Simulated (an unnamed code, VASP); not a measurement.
# Cross-check of BeTe between VASP and the unnamed code, part 2 of 2

Wanted: the spread between two codes on one cell, functional and k mesh. The cell is generated by rule, not measured, and may not be a known phase. Of the first pair: The structure shown is the start of the unnamed-code relaxation below; VASP solves that cell, so the two are compared at the walk's first step.

VASP 6.6.1 and the unnamed code.

So far: Starting point; the unnamed code: relaxation, LDA; VASP: single point, LDA, start cell, pair 1.

## 3. VASP: single point, LDA, start cell, pair 1 (continued)

Level of this step: VASP Kohn-Sham DFT of a periodic cell, LDA, VASP PAW LDA potentials, recommended; plane waves and PAW (Be, Te); invented cell (VASP).

Numbers of over 12 decimals in the logs are rounded to 6 here.

OUTCAR, selected parts (step 3):

```text
 ion  position               nearest neighbor table
   1  0.000  0.000  0.000-   6 2.38   6 2.38   6 2.38   4 2.51
   2  0.333  0.667  0.333-   4 2.38   4 2.38   4 2.38   5 2.51
   3  0.667  0.333  0.667-   5 2.38   5 2.38   5 2.38   6 2.51
   4  0.000  0.000  0.250-   2 2.38   2 2.38   2 2.38   1 2.51
   5  0.333  0.667  0.583-   3 2.38   3 2.38   3 2.38   2 2.51
   6  0.667  0.333  0.917-   1 2.38   1 2.38   1 2.38   3 2.51

   3 primitive cells build up your supercell.

   3 primitive cells build up your supercell.

----------------------------------------------------------------------------------------

  volume of cell :      43.1246

  direct lattice vectors                    reciprocal lattice vectors
     1.927000000 -1.112553969  3.352519814     0.259470680 -0.149805467  0.099427700
    -0.000000000  2.225107938  3.352519814    -0.000000000  0.299610934  0.099427700
    -1.927000000 -1.112553969  3.352519815    -0.259470680 -0.149805467  0.099427700

 Following reciprocal coordinates:
            Coordinates               Weight
  0.000000  0.000000  0.000000      1.000000
  0.125000  0.000000  0.000000      6.000000
  0.250000  0.000000  0.000000      6.000000
  0.375000  0.000000  0.000000      6.000000
  0.500000  0.000000  0.000000      3.000000
  0.125000  0.125000  0.000000      6.000000
  0.250000  0.125000  0.000000     12.000000
  0.375000  0.125000  0.000000     12.000000
  0.250000  0.250000  0.000000      6.000000
  0.375000  0.250000  0.000000      6.000000
[...]
12       4.6157      2.00000
     13       7.9802      0.00000
     14       8.4807      0.00000
     15       8.9027      0.00000
     16       9.4902      0.00000
     17       9.4972      0.00000
     18      10.1202      0.00000
     19      11.6817      0.00000
     20      12.1708      0.00000
     21      12.4126      0.00000

 k-point    16 :       0.3750    0.0000    0.2500
  band No.  band energies     occupation
      1      -6.0165      2.00000
      2      -5.8059      2.00000
      3      -5.3664      2.00000
      4       0.0726      2.00000
      5       0.3674      2.00000
      6       1.0129      2.00000
      7       1.6655      2.00000
      8       3.0023      2.00000
      9       3.0674      2.00000
     10       3.2632      2.00000
     11       3.5303      2.00000
     12       4.0837      2.00000
     13       7.8725      0.00000
     14       8.2628      0.00000
     15       8.9785      0.00000
     16       9.0444      0.00000
     17       9.6636      0.00000
     18       9.7936      0.00000
     19      10.5113      0.00000
     20      10.9776      0.00000
     21      11.9226      0.00000

 k-point    17 :       0.0000    0.3750    0.2500
  band No.  band energies     occupation
      1      -6.0644      2.00000
      2      -5.6855      2.00000
      3      -5.4458      2.00000
      4       0.3489      2.00000
      5       0.3983      2.00000
      6       0.7693      2.00000
      7       1.4226      2.00000
      8       2.6401      2.00000
      9       3.0319      2.00000
     10       3.4563      2.00000
     11       4.1351      2.00000
     12       4.2255      2.00000
     13       7.3019      0.00000
     14       8.4328      0.00000
     15       8.4555      0.00000
     16       8.4763      0.00000
     17       9.4616      0.00000
     18      10.3567      0.00000
     19      11.5673      0.00000
     20      12.2186      0.00000
     21      12.2791      0.00000

 k-point    18 :       0.5000    0.0000    0.2500
  band No.  band energies     occupation
      1      -5.6878      2.00000
      2      -5.5198      2.00000
      3      -5.3111      2.00000
      4      -0.3487      2.00000
      5       0.1424      2.00000
      6       0.1597      2.00000
      7       2.2356      2.00000
      8       2.3070      2.00000
      9       2.8437      2.00000
     10       3.3241      2.00000
     11       3.6985      2.00000
     12       3.9464      2.00000
     13       7.3724      0.00000
     14       8.2071      0.00000
     15       8.3292      0.00000
     16       8.6983      0.00000
     17       9.4417      0.00000
     18      10.2433      0.00000
     19      10.4170      0.00000
     20      11.5281      0.00000
     21      12.1987      0.00000

 [... further k-points ...]

------------------------ aborting loop because EDIFF is reached ----------------------------------------

  FORCE on cell =-STRESS in cart. coord.  units (eV):
  Direction    XX          YY          ZZ          XY          YZ          ZX
  --------------------------------------------------------------------------------------
  augment   -81.26606   -81.26604   -80.74609     0.00002     0.00000     0.00000
  -------------------------------------------------------------------------------------
  Total        2.3002366      2.3002366     -4.0073579     -0.0000000      0.0000000      0.0000000
  in kB       28.4863253     28.4863253    -49.6274602     -0.0000000      0.0000000      0.0000000
  external PRESSURE =       2.4483968 kB  Pullay stress =       0.0000000 kB

 VOLUME and BASIS-vectors are now :
 -----------------------------------------------------------------------------
  energy-cutoff  :      520.00
  volume of cell :      129.37
      direct lattice vectors                 reciprocal lattice vectors
     3.854000000  0.000000000  0.000000000     0.259470680  0.149805467  0.000000000
    -1.927000000  3.337661906  0.000000000     0.000000000  0.299610934  0.000000000
     0.000000000  0.000000000 10.057559442     0.000000000  0.000000000  0.099427700

 POSITION                                       TOTAL-FORCE (eV/Angst)
 -----------------------------------------------------------------------------------
      0.00000      0.00000      0.00000         0.000000     -0.000000      0.279975
     -0.00000      2.22511      3.35252         0.000000     -0.000000      0.279975
      1.92700      1.11255      6.70504         0.000000     -0.000000      0.279975
      0.00000      0.00000      2.51439         0.000000      0.000000     -0.279975
     -0.00000      2.22511      5.86691        -0.000000     -0.000000     -0.279975
      1.92700      1.11255      9.21943        -0.000000      0.000000     -0.279975
 -----------------------------------------------------------------------------------
    total drift:                               -0.000000      0.000000     -0.000201

  FREE ENERGIE OF THE ION-ELECTRON SYSTEM (eV)
  ---------------------------------------------------
  free  energy   TOTEN  =       -26.0440504697 eV

  energy  without entropy=      -26.0440504697  energy(sigma->0) =      -26.04405047

[... 6 further parts left out ...]
```

The run ends at a pressure of 0.24 GPa, with forces up to 0.28 eV/Å.

## 4. Side by side

Known differences besides the potentials themselves: the two LDA forms differ slightly; fixed occupations in the unnamed code, narrow Gaussian smearing in VASP; the data sets hold 54 valence electrons in the unnamed code (on its default PAW (the set named soft_2) files) and 24 in VASP; the cutoff is 420 eV in the unnamed code and 520 eV in VASP; VASP's log shows a relativistic correction to its local exchange, the unnamed code's none. Total energies have different zeros and are not compared.

Forces (eV/Å; atoms numbered as in POSCAR):

```
atom       unnamed x, y, z          VASP x, y, z
 Be1   0.000, 0.000, 0.269   0.000, 0.000, 0.280
 Be2   0.000, 0.000, 0.269   0.000, 0.000, 0.280
 Be3   0.000, 0.000, 0.269   0.000, 0.000, 0.280
 Te4  0.000, 0.000, -0.269  0.000, 0.000, -0.280
 Te5  0.000, 0.000, -0.269  0.000, 0.000, -0.280
 Te6  0.000, 0.000, -0.269  0.000, 0.000, -0.280
```

The forces differ by 6.0 meV/Å r.m.s., which is 3.7 % of the r.m.s. force of 0.162 eV/Å (both taken over all components).

## 5. The unnamed code: relaxation, LDA

This run makes the geometry at which the two programs are then compared. The cell compared in this pair holds 124.75 Å³, against 129.37 Å³ for the pair before.

The structure compared here is the end of the unnamed-code relaxation.

This is the run of step 2 again, met here at its other cell.

## 6. VASP: single point, LDA, cell relaxed in part, pair 2

The same cell, functional (in two slightly different forms) and mesh now go to VASP, with its own data sets.

INCAR

```
SYSTEM = BeTe
PREC = Accurate ; ENCUT = 520
EDIFF = 1E-6 ; ISMEAR = 0
SIGMA = 0.01 ; LREAL = .FALSE.
LASPH = .TRUE. ; NELM = 80
ALGO = Normal ; ISIF = 2
LWAVE = .FALSE. ; LCHARG = .FALSE.
GGA = CA ; NBANDS = 21
```

POSCAR

```
BeTe
1.0
    3.8540000000      0.0000000000      0.0000000000
   -1.9270000000      3.3376619062      0.0000000000
    0.0000000000      0.0000000000      9.6984785418
Be Te
3 3
Direct
    0.0000000000      0.0000000000      0.0012191604
    0.3333333333      0.6666666667      0.3345524938
    0.6666666667      0.3333333333      0.6678858271
    0.0000000000      0.0000000000      0.2487808396
    0.3333333333      0.6666666667      0.5821141729
    0.6666666667      0.3333333333      0.9154475062
```

KPOINTS

```
Automatic mesh
0
G
  8 8 4
  0 0 0
```

PAW data sets: Be and Te (LDA family, release 64).

Started as:

```bash
$ mpirun -np 1 vasp_std > vasp.out
```

The log of the run:

```text
[... set-up lines as in an earlier step ...]
 entering main loop
N       E                     dE             d eps       ncg     rms          rms(c)
DAV:   1     0.829145326760E+02    0.82915E+02   -0.91810E+03  1470   0.937E+02
DAV:   2    -0.202279783776E+02   -0.10314E+03   -0.98621E+02  1895   0.143E+02
DAV:   3    -0.267557846398E+02   -0.65278E+01   -0.64975E+01  1833   0.381E+01
DAV:   4    -0.268697655201E+02   -0.11398E+00   -0.11393E+00  2059   0.557E+00
[...]
DAV:  10    -0.261289936220E+02   -0.19102E-04   -0.59940E-05  1945   0.353E-02    0.283E-02
DAV:  11    -0.261290020871E+02   -0.84651E-05   -0.74248E-06  1783   0.139E-02    0.786E-03
DAV:  12    -0.261290021179E+02   -0.30828E-07   -0.37333E-07  1135   0.299E-03
   1 F= -.26129002E+02 E0= -.26129002E+02  d E =-.159057E-41
```

Parts of OUTCAR (step 6):

```text
 POSITION                                       TOTAL-FORCE (eV/Angst)
 -----------------------------------------------------------------------------------
      0.00000      0.00000      0.01182        -0.000000      0.000000      0.002193
     -0.00000      2.22511      3.24465        -0.000000      0.000000      0.002193
      1.92700      1.11255      6.47748        -0.000000      0.000000      0.002193
      0.00000      0.00000      2.41280        -0.000000     -0.000000     -0.002193
     -0.00000      2.22511      5.64562         0.000000     -0.000000     -0.002193
      1.92700      1.11255      8.87845         0.000000     -0.000000     -0.002193
 -----------------------------------------------------------------------------------
    total drift:                               -0.000000      0.000000      0.000661

  FREE ENERGIE OF THE ION-ELECTRON SYSTEM (eV)
  ---------------------------------------------------
  free  energy   TOTEN  =       -26.1290021179 eV

  energy  without entropy=      -26.1290021179  energy(sigma->0) =      -26.12900212
```

The run ends at a pressure of 2.35 GPa, with forces up to 0.0022 eV/Å.

## 7. Side by side

What differs besides the data sets and the points named for the pairs above, as far as they apply: the data sets hold 54 valence electrons in the unnamed code (on its default PAW (the set named soft_2) files) and 24 in VASP; the unnamed code's pressure holds a Pulay correction, VASP's none. Total energies have different zeros and are not compared.

Both answers:

```
              quantity  unnamed  VASP  difference
        pressure (GPa)    2.03   2.35       -0.31
gap on the k mesh (eV)   1.609  1.587      +0.022
```

The largest component of a force difference here is 3 meV/Å. A gap on the mesh is an upper bound, since the band edges may lie between its points.

## 8. Summary of results

| Property | Result |
| --- | --- |
| r.m.s. force difference (single point, LDA, start cell, pair 1) | 6.0 meV/Å |
| difference in gap on the k mesh (single point, LDA, cell relaxed in part, pair 2) | 0.022 eV |

**Reading.** The r.m.s. force difference is 6.0 meV/Å (single point, LDA, start cell, pair 1), within the 12 meV/Å picked in this series as the mark of a large difference. The data sets hold unlike numbers of valence electrons (54 in the unnamed code and 24 in VASP), so part of the differences may come from the potentials. Such differences can come from data sets, numerical settings and the points named under the comparisons, not from the functional's error against experiment.

[Lines on the potential files, build, host, timing and source positions are cut from VASP's logs without a mark.]

[Logs are printed without paths, hosts, clocks, repeated set-up lines and the standing remarks that a program may print on its own settings, such as how far it seeks lower states.]

[Hosts, paths, dates, database ids (printed as entryN), source tags and the programs' standing remarks are cut or masked in the printed files.]

[VASP runs that did not converge can be left out without a line of their own.]
